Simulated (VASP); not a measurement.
# YSe (Fm-3m) in VASP: single point with PBEsol

Aim: the single point of YSe with PBEsol.

All numbers are computed with VASP 6.6.1; they aren't measurements. Logs are shortened: lines on timing, memory, paths and dates and some standing lists are left out, and cuts for length are marked.

## 1. The cell of the first run

The structure is cubic, space group Fm-3m (No. 225). The conventional cell has a = 6.140 Å, b = 6.140 Å, c = 6.140 Å, α = 90.00°, β = 90.00°, γ = 90.00°. Y (site symmetry m-3m) has 6 Se at 3.07 Å within 4.0 Å. Within 4.0 Å of Se (site symmetry m-3m) lie 6 Y at 3.07 Å.

## 2. Single point, PBEsol

Input file POSCAR:

```
YSe
1.0
    0.0000000000      3.0702430000      3.0702430000
    3.0702430000      0.0000000000      3.0702430000
    3.0702430000      3.0702430000      0.0000000000
Y Se
1 1
Direct
    0.5000000000      0.5000000000      0.5000000000
    0.0000000000      0.0000000000      0.0000000000
```

Input file INCAR.step1:

```
ALGO = Normal ; EDIFF = 1E-6
ENCUT = 400 ; GGA = PS
GGA_COMPAT = False ; ISIF = 2
ISMEAR = 1 ; LASPH = True
LCHARG = True ; LMAXMIX = 4
LORBIT = 11 ; LREAL = False
LWAVE = False ; NBANDS = 16
NEDOS = 2001 ; NELM = 120
PREC = Accurate ; SIGMA = 0.087
```

Input file KPOINTS.step1:

```
k-points
0
Gamma
  7 7 7
```

Input file INCAR.step2:

```
ALGO = Normal ; EDIFF = 1E-6
ENCUT = 400 ; GGA = PS
GGA_COMPAT = False ; ICHARG = 11
ISIF = 2 ; ISMEAR = -5
LASPH = True ; LCHARG = False
LMAXMIX = 4 ; LORBIT = 10
LREAL = False ; LWAVE = False
NBANDS = 16 ; NEDOS = 1001
NELM = 120 ; PREC = Accurate
SIGMA = 0.087
```

Input file KPOINTS.step2:

```
k-points
0
Gamma
  11 11 11
```

Potentials or basis: VASP PAW PBE potentials, release 64 (Y_sv, Se).

Started as:

```console
$ cat potpaw_PBE.64/Y_sv/POTCAR potpaw_PBE.64/Se/POTCAR > POTCAR
$ cp INCAR.step1 INCAR
$ cp KPOINTS.step1 KPOINTS
$ mpirun -np 1 vasp_std > vasp.out
$ cp INCAR.step2 INCAR
$ cp KPOINTS.step2 KPOINTS
$ mpirun -np 1 vasp_std > vasp.out
```

OUTCAR:

```text
EDIFF = 1E-6
   ENCUT = 400
   GGA = PS
   ICHARG = 11
   ISIF = 2
   ISMEAR = -5
   LASPH = True
   LORBIT = 10
   LREAL = False
   NELM = 120
   PREC = Accurate

 ion  position               nearest neighbor table
   1  0.500  0.500  0.500-   2 3.07   2 3.07   2 3.07   2 3.07   2 3.07   2 3.07
   2  0.000  0.000  0.000-   1 3.07   1 3.07   1 3.07   1 3.07   1 3.07   1 3.07

  LATTYP: Found a face centered cubic cell.
 ALAT       =     6.1404860000

  Lattice vectors:

 A1 = (   0.0000000000,   3.0702430000,   3.0702430000)
 A2 = (   3.0702430000,   0.0000000000,   3.0702430000)
 A3 = (   3.0702430000,   3.0702430000,   0.0000000000)

Analysis of symmetry for initial positions (statically):
=====================================================================
 Subroutine PRICEL returns:
 Original cell was already a primitive cell.

 Routine SETGRP: Setting up the symmetry group for a
 face centered cubic supercell.

 Subroutine GETGRP returns: Found 48 space group operations
 (whereof 48 operations were pure point group operations)
 out of a pool of 48 trial point group operations.

The static configuration has the point symmetry O_h .

Analysis of symmetry for dynamics (positions and initial velocities):
=====================================================================
 Subroutine PRICEL returns:
 Original cell was already a primitive cell.

 Routine SETGRP: Setting up the symmetry group for a
 face centered cubic supercell.

 Subroutine GETGRP returns: Found 48 space group operations
 (whereof 48 operations were pure point group operations)
 out of a pool of 48 trial point group operations.

The dynamic configuration has the point symmetry O_h .

 Subroutine INISYM returns: Found 48 space group operations
 (whereof 48 operations are pure point group operations),
 and found     1 'primitive' translations

----------------------------------------------------------------------------------------

                                     Primitive cell

  volume of cell :      57.8826

  direct lattice vectors                    reciprocal lattice vectors
     0.000000000  3.070243000  3.070243000    -0.162853559  0.162853559  0.162853559
     3.070243000  0.000000000  3.070243000     0.162853559 -0.162853559  0.162853559
     3.070243000  3.070243000  0.000000000     0.162853559  0.162853559 -0.162853559

  length of vectors
     4.341979290  4.341979290  4.341979290     0.282070639  0.282070639  0.282070639

  position of ions in fractional coordinates (direct lattice)
     0.500000000  0.500000000  0.500000000
     0.000000000  0.000000000  0.000000000

  ion indices of the primitive-cell ions
   primitive index   ion index
                 1           1
                 2           2

----------------------------------------------------------------------------------------

 KPOINTS: k-points

Automatic generation of k-mesh.
 Grid dimensions read from file:
 generate k-points for:   11   11   11

 Generating k-lattice:

  Cartesian coordinates                     Fractional coordinates (reciprocal lattice)
    -0.014804869  0.014804869  0.014804869     0.090909091  0.000000000  0.000000000
     0.014804869 -0.014804869  0.014804869     0.000000000  0.090909091  0.000000000
     0.014804869  0.014804869 -0.014804869     0.000000000  0.000000000  0.090909091

  Length of vectors
     0.025642785  0.025642785  0.025642785

  Shift w.r.t. Gamma in fractional coordinates (k-lattice)
     0.000000000  0.000000000  0.000000000

 TETIRR: Found    201 inequivalent tetrahedra from     7986

 Subroutine IBZKPT returns following result:
 ===========================================

 Found     56 irreducible k-points:

 Following reciprocal coordinates:
            Coordinates               Weight
  0.000000  0.000000  0.000000      1.000000
  0.090909  0.000000  0.000000      8.000000
  0.181818  0.000000  0.000000      8.000000
  0.272727  0.000000  0.000000      8.000000
  0.363636  0.000000  0.000000      8.000000
  0.454545  0.000000  0.000000      8.000000
[... 16 lines left out ...]
 -0.272727  0.181818  0.000000     24.000000
 -0.181818  0.181818  0.000000     12.000000
 [... further k-points ...]
   k-points           NKPTS =     56   k-points in BZ     NKDIM =     56   number of bands    NBANDS=     16
   number of dos      NEDOS =   1001   number of ions     NIONS =      2
   total plane-waves  NPLWV =  21952
   dimension x,y,z NGX =    28 NGY =   28 NGZ =   28
   dimension x,y,z NGXF=    56 NGYF=   56 NGZF=   56
   ions per type =               1   1
   NGX,Y,Z   is equivalent  to a cutoff of  10.72, 10.72, 10.72 a.u.
   NGXF,Y,Z  is equivalent  to a cutoff of  21.44, 21.44, 21.44 a.u.
 SYSTEM =  unknown system
   PREC   = accura    normal or accurate (medium, high low for compatibility)
   ISTART =      0    job   : 0-new  1-cont  2-samecut
   ICHARG =     11    charge: 1-file 2-atom 10-const
   ISPIN  =      1    spin polarized calculation?
   LNONCOLLINEAR =      F non collinear calculations
   LSORBIT =      F    spin-orbit coupling
   LASPH  =      T    aspherical Exc in radial PAW
   ENCUT  =  400.0 eV  29.40 Ry    5.42 a.u.   7.08  7.08  7.08*2*pi/ulx,y,z
   NELM   =    120;   NELMIN=  2; NELMDL=  0     # of ELM steps
   EDIFF  = 0.1E-05   stopping-criterion for ELM
   LREAL  =      F    real-space projection
   EDIFFG = 0.1E-04   stopping-criterion for IOM
   NSW    =      0    number of steps for IOM
   IBRION =     -1    ionic relax: 0-MD 1-quasi-New 2-CG
   NFREE  =      0    steps in history (QN), initial steepest desc. (CG)
   ISIF   =      2    stress and relaxation
   ISYM   =      2    0-nonsym 1-usesym 2-fastsym
   POTIM  = 0.5000    time-step for ionic-motion
   TEBEG  =    0.0;   TEEND  =   0.0 temperature during run
   PSTRESS=    0.0 pullay stress
   NELECT =      17.0000    total number of electrons
   NUPDOWN=      -1.0000    fix difference up-down
   EMIN   =  10.00;   EMAX   =-10.00  energy-range for DOS
   EFERMI =   0.00;   METHOD = LEGACY
   ISMEAR =    -5;   SIGMA  =   0.09  broadening in eV -4-tet -1-fermi 0-gaus
   EFERMI_NEDOS =   21; number of points for ismear=-14 and -15
   IALGO  =     38    algorithm
   IMIX   =      4    mixing-type and parameters
     AMIX     =   0.40;   BMIX     =  1.00
     AMIX_MAG =   1.60;   BMIX_MAG =  1.00
  volume/ion in A,a.u.               =      28.94       195.31
  Fermi-wavevector in a.u.,A,eV,Ry     =   1.088199  2.056398 16.111712  1.184177
  Thomas-Fermi vector in A             =   2.224375
   LORBIT       =     10    0 simple, 1 ext, 2 COOP (PROOUT), +10 PAW based schemes
   GGA     = PS    functional components
   LHFCALC =     F    Hartree Fock is set to
   AEXX    =    0.0000 exact exchange contribution
   IVDW    =     0    specifies the selected vdW correction
   LEPSILON=     F    determine dielectric tensor
   LRPA    =     F    only Hartree local field effects (RPA)
 non-spin polarized calculation
 Fermi weights with tetrahedron method with Bloechl corrections
  energy-cutoff  :      400.00
  volume of cell :       57.88
 maximum number of plane-waves:      1067

 number of electron      17.0000003 magnetization

 Free energy of the ion-electron system (eV)
  ---------------------------------------------------
  ext. energy  EPLUGINS =         0.00000000
  ---------------------------------------------------
  free energy    TOTEN  =       -13.84738534 eV

  energy without entropy =      -13.84738534  energy(sigma->0) =      -13.84738534

 E-fermi :   4.5146     XC(G=0):  -9.4741

 val. band max:        4.5679971807   @ k =  -0.1818   0.0909   0.0000
 cond. band min:       4.3956797857   @ k =   0.0000   0.0000   0.0000
 fundamental gap:     -0.1723173950
 Fermi energy:         4.5146090822

 k-point     1 :       0.0000    0.0000    0.0000
  band No.  band energies     occupation
      1     -39.7139      2.00000
      2     -19.6529      2.00000
      3     -19.6529      2.00000
      4     -19.6529      2.00000
      5      -9.9771      2.00000
      6       1.5053      2.00000
[... 8 lines left out ...]
     15      10.4393      0.00000
     16      14.6521      0.00000

 k-point     2 :       0.0909    0.0000    0.0000
  band No.  band energies     occupation
      1     -39.7135      2.00000
      2     -19.6618      2.00000
      3     -19.6536      2.00000
      4     -19.6536      2.00000
      5      -9.9335      2.00000
      6       1.0340      2.00000
[... 8 lines left out ...]
     15      10.6715      0.00000
     16      13.6622      0.00000

 k-point     3 :       0.1818    0.0000    0.0000
  band No.  band energies     occupation
      1     -39.7124      2.00000
      2     -19.6855      2.00000
      3     -19.6555      2.00000
      4     -19.6555      2.00000
      5      -9.8138      2.00000
      6       0.1796      2.00000
[... 8 lines left out ...]
     15      10.9789      0.00000
     16      12.7278      0.00000

 k-point     4 :       0.2727    0.0000    0.0000
  band No.  band energies     occupation
      1     -39.7109      2.00000
      2     -19.7162      2.00000
      3     -19.6580      2.00000
      4     -19.6580      2.00000
      5      -9.6505      2.00000
      6      -0.6204      2.00000
[... 8 lines left out ...]
     15      10.4363      0.00000
     16      11.7037      0.00000
[... 324 lines left out ...]
 k-point    22 :      -0.3636    0.1818    0.0000
  band No.  band energies     occupation
      1     -39.7084      2.00000
      2     -19.7440      2.00000
      3     -19.6833      2.00000
      4     -19.6641      2.00000
      5      -9.4289      2.00000
      6      -1.2107      2.00000
[... 8 lines left out ...]
     15      10.0381      0.00000
     16      10.4698      0.00000

 k-point    23 :      -0.2727    0.1818    0.0000
  band No.  band energies     occupation
      1     -39.7092      2.00000
      2     -19.7301      2.00000
      3     -19.6814      2.00000
      4     -19.6598      2.00000
      5      -9.5082      2.00000
      6      -1.0083      2.00000
[... 8 lines left out ...]
     15      10.2546      0.00000
     16      10.6357      0.00000

 k-point    24 :      -0.1818    0.1818    0.0000
  band No.  band energies     occupation
      1     -39.7105      2.00000
      2     -19.7126      2.00000
      3     -19.6740      2.00000
      4     -19.6563      2.00000
      5      -9.6238      2.00000
      6      -0.6587      2.00000
[... 8 lines left out ...]
     15      10.4521      0.00000
     16      10.9847      0.00000

 [... further k-points ...]

------------------------ aborting loop because EDIFF is reached ----------------------------------------

  FORCE on cell =-STRESS in cart. coord.  units (eV):
  Direction    XX          YY          ZZ          XY          YZ          ZX
  --------------------------------------------------------------------------------------
  -------------------------------------------------------------------------------------
  Total       -4.2605870     -4.2605870     -4.2605870     -0.0000000      0.0000000     -0.0000000
  in kB     -117.9320310   -117.9320310   -117.9320310     -0.0000000      0.0000000     -0.0000000
  external PRESSURE =    -117.9320310 kB  Pullay stress =       0.0000000 kB

 VOLUME and BASIS-vectors are now :
 -----------------------------------------------------------------------------
  energy-cutoff  :      400.00
  volume of cell :       57.88
      direct lattice vectors                 reciprocal lattice vectors
     0.000000000  3.070243000  3.070243000    -0.162853559  0.162853559  0.162853559
     3.070243000  0.000000000  3.070243000     0.162853559 -0.162853559  0.162853559
     3.070243000  3.070243000  0.000000000     0.162853559  0.162853559 -0.162853559

 POSITION                                       TOTAL-FORCE (eV/Angst)
 -----------------------------------------------------------------------------------
      3.07024      3.07024      3.07024        -0.000000      0.000000     -0.000000
      0.00000      0.00000      0.00000         0.000000     -0.000000      0.000000
 -----------------------------------------------------------------------------------
    total drift:                                0.000000      0.000000      0.000000

  FREE ENERGIE OF THE ION-ELECTRON SYSTEM (eV)
  ---------------------------------------------------
  free  energy   TOTEN  =       -13.8473853383 eV

  energy  without entropy=      -13.8473853383  energy(sigma->0) =      -13.84738534

 total charge

# of ion       s       p       d       f       tot
--------------------------------------------------
    1        2.129   6.152   0.906   0.027   9.215
    2        1.435   2.370   0.027   0.000   3.831
--------------------------------------------------
tot          3.564   8.522   0.932   0.027  13.046
```

It took 38 s on 1 thread of Intel Xeon Platinum 8375C at 2.90GHz (Ice Lake), shared host; peak memory 0.17 GiB.

Results:

| Property | Result |
| --- | --- |
| Valence electrons inside the program's atomic spheres | Y 9.21; Se 3.83 |

Levels at points of the mesh, in eV from the Fermi level:
| k point | band 6 | band 7 | band 8 | band 9 | band 10 | band 11 | band 12 | band 13 |
| --- | --- | --- | --- | --- | --- | --- | --- | --- |
| (0.00, 0.00, 0.00) | -3.01 | -3.01 | -3.01 | -0.52 | -0.12 | -0.12 | -0.12 | 0.44 |

Caveat: the PAW data sets were made with another functional, which shifts forces and pressure a little.
